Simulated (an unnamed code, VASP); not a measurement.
## Cross-check of GaS (GaS monolayer) between VASP and the unnamed code

One calculation is typed for both programs; each brings its own data sets and cutoff. How far apart do they land?

Method: plane waves, with VASP 6.6.1 beside it; band structure at PBE with D3(BJ), band structure at PBE with D3(BJ), spin-orbit coupling and single point at PBE with D3(BJ), in the unnamed code.

**1. The structure**

The cell holds 4 atoms: 2 Ga and 2 S. Cell: a = 3.603 Å, b = 3.603 Å, c = 22.000 Å, α = 90.0°, β = 90.0°, γ = 120.0°. Vacuum lies along c.

Structure file:

```xyz
4
Lattice="3.6032 0.0000 0.0000 -1.8016 3.1204 0.0000 0.0000 0.0000 22.0000" Properties=species:S:1:pos:R:3
Ga    0.0000    2.0803    9.7743
Ga    0.0000    2.0803   12.2257
S     1.8016    1.0401    8.6734
S     1.8016    1.0401   13.3266
```

**2. VASP: band structure, PBE with D3(BJ)**

The same path points are solved in both programs, so levels can be compared one by one.

Lines of VASP's logs that name or quote its potential files are left out.

Contents of INCAR:

```
SYSTEM = GaS
PREC = Normal
ENCUT = 350
EDIFF = 1E-06
NELM = 120
ISMEAR = 0
SIGMA = 0.03
LREAL = .FALSE.
ALGO = Fast
GGA = PE
IVDW = 12
NBANDS = 15
LORBIT = 11
LWAVE = .FALSE.
LCHARG = .TRUE.
IDIPOL = 3
LDIPOL = .TRUE.
DIPOL = 0.5 0.5 0.5
LVHAR = .TRUE.
LVACPOTAV = .TRUE.
NEDOS = 1500
LELF = .TRUE.
```

Contents of POSCAR:

```
GaS
1.0
    3.6031627754      0.0000000000      0.0000000000
   -1.8015813877      3.1204304975      0.0000000000
    0.0000000000      0.0000000000     22.0000000000
Ga S
2 2
Direct
    0.3333333333      0.6666666667      0.4442858712
    0.3333333333      0.6666666667      0.5557141288
    0.6666666667      0.3333333333      0.3942470002
    0.6666666667      0.3333333333      0.6057529998
```

Contents of KPOINTS:

```
Automatic mesh
0
Gamma
12 12 1
0 0 0
```

Contents of KPOINTS_OPT:

```
Line mode
14
Line-mode
Reciprocal
  0.00000000   0.00000000   0.00000000 GAMMA
  0.50000000   0.00000000   0.00000000 M

  0.50000000   0.00000000   0.00000000 M
  0.33333333   0.33333333   0.00000000 K

  0.33333333   0.33333333   0.00000000 K
  0.00000000   0.00000000   0.00000000 GAMMA
```

Potentials, in the order of the species: Ga and S (PBE family, release 64).

Started as:

```sh
$ mpirun -np 4 vasp_std
```

Numbers of over 12 decimals in the logs are rounded to 6 here.

The log of the run:

```text
[banner, memory and clock lines left out]
running    4 mpi-ranks, on    1 nodes
 distrk:  each k-point on    4 cores,    1 groups
 distr:  one band on    1 cores,    4 groups

 POSCAR found type information on POSCAR GaS
 POSCAR found :  2 types and       4 ions
 LDA part: xc-table for (Slater+PW92), standard interpolation
|                                                                             |
|           W    W    AA    RRRRR   N    N  II  N    N   GGGG   !!!           |
|           W    W   A  A   R    R  NN   N  II  NN   N  G    G  !!!           |
|           W    W  A    A  R    R  N N  N  II  N N  N  G       !!!           |
|           W WW W  AAAAAA  RRRRR   N  N N  II  N  N N  G  GGG   !            |
|           WW  WW  A    A  R   R   N   NN  II  N   NN  G    G                |
|           W    W  A    A  R    R  N    N  II  N    N   GGGG   !!!           |
|                                                                             |
|     The number of bands has been changed from the values supplied in        |
|     The orbitals not found in the WAVECAR file will be initialized with     |
|     random numbers, which is usually adequate. For correlated               |
|     calculations, however, you should redo the groundstate calculation.     |
|     I found NBANDS = 15. Now, NBANDS = 16.                                  |
|                                                                             |

 POSCAR, INCAR and KPOINTS ok, starting setup
 FFT: planning ... GRIDC
 FFT: planning ... GRID_SOFT
 FFT: planning ... GRID
 WAVECAR not read
 entering main loop
       N       E                     dE             d eps       ncg     rms          rms(c)
DAV:   1     0.105834514577E+03    0.10583E+03   -0.47328E+03   608   0.591E+02
DAV:   2    -0.320876832072E+01   -0.10904E+03   -0.10098E+03   872   0.135E+02
DAV:   3    -0.168447532335E+02   -0.13636E+02   -0.13500E+02   800   0.553E+01
DAV:   4    -0.172032842474E+02   -0.35853E+00   -0.35783E+00   856   0.110E+01
DAV:   5    -0.172126314147E+02   -0.93472E-02   -0.93460E-02   832   0.177E+00    0.923E+00
RMM:   6    -0.167424384732E+02    0.47019E+00   -0.62149E-01   668   0.339E+00    0.609E+00
RMM:   7    -0.166937028907E+02    0.48736E-01   -0.51956E-01   691   0.330E+00    0.120E+00
RMM:   8    -0.166732311237E+02    0.20472E-01   -0.56849E-02   693   0.133E+00    0.249E-01
RMM:   9    -0.166733260777E+02   -0.94954E-04   -0.62822E-03   770   0.537E-01    0.125E-01
RMM:  10    -0.166732719483E+02    0.54129E-04   -0.12098E-03   808   0.229E-01    0.407E-02
RMM:  11    -0.166733490143E+02   -0.77066E-04   -0.32168E-04   809   0.112E-01    0.568E-02
RMM:  12    -0.166733739884E+02   -0.24974E-04   -0.93761E-05   801   0.541E-02    0.942E-03
RMM:  13    -0.166735090511E+02   -0.13506E-03   -0.70881E-05   763   0.369E-02    0.353E-02
RMM:  14    -0.166735527470E+02   -0.43696E-04   -0.10934E-05   766   0.185E-02    0.144E-02
RMM:  15    -0.166735874286E+02   -0.34682E-04   -0.63949E-06   720   0.125E-02    0.579E-03
RMM:  16    -0.166736116676E+02   -0.24239E-04   -0.33131E-06   669   0.778E-03    0.367E-03
RMM:  17    -0.166736130464E+02   -0.13788E-05   -0.49550E-07   562   0.360E-03    0.290E-03
RMM:  18    -0.166736179000E+02   -0.48536E-05   -0.38063E-07   581   0.277E-03    0.665E-04
RMM:  19    -0.166736190719E+02   -0.11719E-05   -0.14269E-07   482   0.152E-03    0.845E-04
RMM:  20    -0.166736217954E+02   -0.27235E-05   -0.67294E-08   405   0.141E-03    0.298E-04
RMM:  21    -0.166736223888E+02   -0.59332E-06   -0.16627E-08   304   0.116E-03
|                                                                             |
|           W    W    AA    RRRRR   N    N  II  N    N   GGGG   !!!           |
|           W    W   A  A   R    R  NN   N  II  NN   N  G    G  !!!           |
|           W    W  A    A  R    R  N N  N  II  N N  N  G       !!!           |
|           W WW W  AAAAAA  RRRRR   N  N N  II  N  N N  G  GGG   !            |
|           WW  WW  A    A  R   R   N   NN  II  N   NN  G    G                |
|           W    W  A    A  R    R  N    N  II  N    N   GGGG   !!!           |
|                                                                             |
|     Did not find any points to average over, which means that no vacuum     |
|     field-free region was found. Please increase the size of  your cell     |
|     in the dimension of the dipole correction to obtain accurate            |
|     workfunction values.                                                    |
|                                                                             |

   1 F= -.17506928E+02 E0= -.17506928E+02  d E =-.801172E-12
 Start KPOINTS_OPT (optional k-point list driver)
k-point batch [1-19\42]
       N       E                     dE             ncg
DAV:   1    -0.672228822629E+03   -0.60945E+04      608
DAV:   2    -0.258824140561E+04   -0.19160E+04      912
DAV:   3    -0.282302516733E+04   -0.23478E+03      776
DAV:   4    -0.282869416965E+04   -0.56690E+01      832
DAV:   5    -0.282885255331E+04   -0.15838E+00      824
DAV:   6    -0.282885971210E+04   -0.71588E-02      888
DAV:   7    -0.282885996470E+04   -0.25260E-03      888
DAV:   8    -0.282885997783E+04   -0.13130E-04      816
DAV:   9    -0.282885997826E+04   -0.42721E-06      640
[...]
k-point batch [39-42\42]
       N       E                     dE             ncg
DAV:   1     0.617493958703E+04   -0.29648E+03      136
DAV:   2     0.583512153099E+04   -0.33982E+03      184
DAV:   3     0.578426577742E+04   -0.50856E+02      168
DAV:   4     0.578303293510E+04   -0.12328E+01      192
DAV:   5     0.578301563503E+04   -0.17300E-01      176
DAV:   6     0.578301457968E+04   -0.10554E-02      216
DAV:   7     0.578301457516E+04   -0.45226E-05      184
DAV:   8     0.578301457506E+04   -0.97436E-07      152
```

Hardware: 4 MPI ranks of AMD EPYC 7R43 (Zen 3), shared host.

From OUTCAR (step 2):

```text
ion  position               nearest neighbor table
   1  0.333  0.667  0.444-   3 2.35   3 2.35   3 2.35   2 2.45
   2  0.333  0.667  0.556-   4 2.35   4 2.35   4 2.35   1 2.45
   3  0.667  0.333  0.394-   1 2.35   1 2.35   1 2.35
   4  0.667  0.333  0.606-   2 2.35   2 2.35   2 2.35

  LATTYP: Found a hexagonal cell.
 ALAT       =     3.6031627754
 C/A-ratio  =     6.1057469150

 Subroutine GETGRP returns: Found 12 space group operations
 (whereof 12 operations were pure point group operations)

The static configuration has the point symmetry D_3h.

 Found     19 irreducible k-points:

   k-points           NKPTS =     19   k-points in BZ     NKDIM =     19   number of bands    NBANDS=     16

   dimension x,y,z NGX =    16 NGY =   16 NGZ =  108
   dimension x,y,z NGXF=    32 NGYF=   32 NGZF=  216

   ENCUT  =  350.0 eV  25.72 Ry    5.07 a.u.   5.50  5.50 33.56*2*pi/ulx,y,z

   NELECT =      18.0000    total number of electrons

 k-points in reciprocal lattice and weights: Automatic mesh
   0.00000000  0.00000000  0.00000000       0.007
   0.08333333  0.00000000  0.00000000       0.042
   0.16666667  0.00000000  0.00000000       0.042
   0.25000000  0.00000000  0.00000000       0.042
   0.33333333  0.00000000  0.00000000       0.042
   0.41666667 -0.00000000  0.00000000       0.042
   0.50000000  0.00000000  0.00000000       0.021
   0.08333333  0.08333333  0.00000000       0.042
   0.16666667  0.08333333  0.00000000       0.083
[...]
0.33333333  0.25000000  0.00000000       0.083
   0.33333333  0.33333333  0.00000000       0.014

 dipolmoment           0.000000      0.000000      0.000000 electrons x Angstroem

 average (electrostatic) potential at core
       1 -20.0784       2 -20.0784       3 -94.1787       4 -94.1787

 E-fermi :  -3.2646

 k-point     1 :       0.0000    0.0000    0.0000
  band No.  band energies     occupation
    ...
      5      -4.2101      2.00000
      6      -4.2101      2.00000
      7      -4.1171      2.00000
      8      -4.1171      2.00000
      9      -3.5092      2.00000
     10      -0.8022      0.00000
     11       0.2783      0.00000
     12       2.0209      0.00000
     13       2.0209      0.00000
     14       2.4768      0.00000
    ...

 k-point     2 :       0.0833    0.0000    0.0000
  band No.  band energies     occupation
    ...
      5      -4.7130      2.00000
      6      -4.5933      2.00000
      7      -4.3200      2.00000
      8      -4.2148      2.00000
      9      -3.4407      2.00000
     10      -0.4087      0.00000
     11       0.6571      0.00000
     12       1.6732      0.00000
     13       2.1497      0.00000
     14       2.5283      0.00000
    ...

 k-point     3 :       0.1667    0.0000    0.0000
  band No.  band energies     occupation
    ...
      5      -5.6730      2.00000
      6      -5.3987      2.00000
      7      -4.5948      2.00000
      8      -4.4616      2.00000
      9      -3.4048      2.00000
     10       0.1383      0.00000
     11       0.5280      0.00000
     12       1.8885      0.00000
     13       2.4178      0.00000
     14       2.4183      0.00000
    ...

 Edisp (eV)   -0.83331

  Total      -0.00699    -0.00699     0.07970     0.00000    -0.00000     0.00000
  in kB      -0.04527    -0.04527     0.51626     0.00000    -0.00000     0.00000
  external pressure =        0.14 kB  Pullay stress =        0.00 kB

  energy-cutoff  :      350.00
  volume of cell :      247.36
      direct lattice vectors                 reciprocal lattice vectors
     3.603162775  0.000000000  0.000000000     0.277533951  0.160234301  0.000000000
    -1.801581388  3.120430498  0.000000000     0.000000000  0.320468602  0.000000000
     0.000000000  0.000000000 22.000000000     0.000000000  0.000000000  0.045454545

 POSITION                                       TOTAL-FORCE (eV/Angst)
 -----------------------------------------------------------------------------------
     -0.00000      2.08029      9.77429         0.000000     -0.000000     -0.013797
     -0.00000      2.08029     12.22571         0.000000      0.000000      0.013797
      1.80158      1.04014      8.67343         0.000000      0.000000     -0.013038
      1.80158      1.04014     13.32657        -0.000000     -0.000000      0.013038
 -----------------------------------------------------------------------------------
    total drift:                                0.000012     -0.000007      0.000000

  FREE ENERGIE OF THE ION-ELECTRON SYSTEM (eV)
  ---------------------------------------------------
  free  energy   TOTEN  =       -17.5069282656 eV

  energy  without entropy=      -17.5069282656  energy(sigma->0) =      -17.50692827

 vacuum level on the upper side and lower side of the slab         2.886         2.886

 total charge
# of ion       s       p       d       tot
------------------------------------------
    1        1.081   1.149   0.159   2.389
    2        1.081   1.149   0.159   2.389
    3        1.349   2.371   0.000   3.720
    4        1.349   2.371   0.000   3.720
--------------------------------------------------
tot          4.860   7.039   0.318  12.217

[... 3 further parts left out ...]
```

The data set Ga keeps the semicore shell frozen, which is cheaper and a little less accurate.

(Part 1 of 3 ends here.)

[Lines on the potential files, build, host, timing and source positions are cut from VASP's logs without a mark.]

[Logs are printed without paths, hosts, clocks, repeated set-up lines and the standing remarks that a program may print on its own settings, such as how far it seeks lower states.]

[Hosts, paths, dates, database ids (printed as entryN), source tags and the programs' standing remarks are cut or masked in the printed files.]
